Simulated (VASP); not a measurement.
TiSnS4:

```
CELL_PARAMETERS angstrom
3.60951 0.00000 0.00000
0.00000 3.60951 0.00000
0.00000 0.00000 8.78295
ATOMIC_POSITIONS crystal
Ti 0.00000 0.00000 0.00000
Sn 0.50000 0.50000 0.50000
S 0.50000 0.50000 0.16446
S 0.00000 0.00000 0.66545
S 0.00000 0.00000 0.33455
S 0.50000 0.50000 0.83554
```

The cell was built by a generator and needn't be a form met in nature.

* Program: VASP 6.6.1
* Task: relaxation of cell and atoms
* Functional: PBE
* Potentials or basis: VASP PAW PBE potentials, release 64 (Ti_sv, Sn_d, S)
* Cutoff: 520 eV
* k mesh: 4 × 4 × 2
* Occupations: gaussian, width 0.15 eV
* Spin: no spin polarisation

At the start: pressure -7.9 GPa; volume 19.07 Å³/atom.

**Question.** How do energy, volume and symmetry change on relaxing?

**Answer.** Over 13 steps the energy falls by 192.1 meV/atom and the volume is 17.73 Å³/atom (-7.0 %); space group P4/mmm (No. 123, to 0.05 Å).

The path:
```tsv
step	energy change (eV)	largest force (eV/Å)	pressure (GPa)	volume (Å³)
1	0.0000	1.9540	-7.90	114.43
2	-0.6062	1.3690	3.50	99.55
3	-0.6064	1.3655	3.65	99.38
4	-0.9036	0.5754	3.19	100.28
5	-1.0534	0.2544	3.79	101.32
6	-1.0677	0.1304	4.22	101.71
7	-1.1066	0.2608	-3.25	110.97
8	-1.1392	0.2001	-0.26	107.15
9	-1.1485	0.1677	-0.01	107.22
10	-1.1489	0.1329	-0.30	107.22
11	-1.1511	0.1293	0.30	106.60
12	-1.1512	0.1220	0.66	106.32
13	-1.1524	0.0493	0.36	106.40
```

Final structure:
```cif
data_structure
_symmetry_space_group_name_H-M 'P 1'
_symmetry_Int_Tables_number 1
_cell_length_a 3.4678
_cell_length_b 3.4678
_cell_length_c 8.8476
_cell_angle_alpha 90.000
_cell_angle_beta 90.000
_cell_angle_gamma 90.000
_cell_volume 106.40
loop_
_atom_site_label
_atom_site_type_symbol
_atom_site_fract_x
_atom_site_fract_y
_atom_site_fract_z
_atom_site_occupancy
Ti1 Ti 0.00000 0.00000 0.00000 1
Sn1 Sn 0.50000 0.50000 0.50000 1
S1 S 0.50000 0.50000 0.12142 1
S2 S 0.00000 0.00000 0.67971 1
S3 S 0.00000 0.00000 0.32029 1
S4 S 0.50000 0.50000 0.87858 1
```

Caveat: the k mesh is coarse (spacing up to 0.44 Å⁻¹), so the values aren't converged; the relaxation stopped at a loose force limit of 0.08 eV/Å, so its end isn't a converged minimum.

Cost: the PBE cell relaxation behind this (6 atoms in its input) took 3.8 min (wall time) on one MPI rank of Intel Xeon Platinum 8259CL (Skylake/Cascade Lake). Command: `mpirun -np 1 vasp_std > vasp.out`. The host was shared with other jobs, which can slow a run.
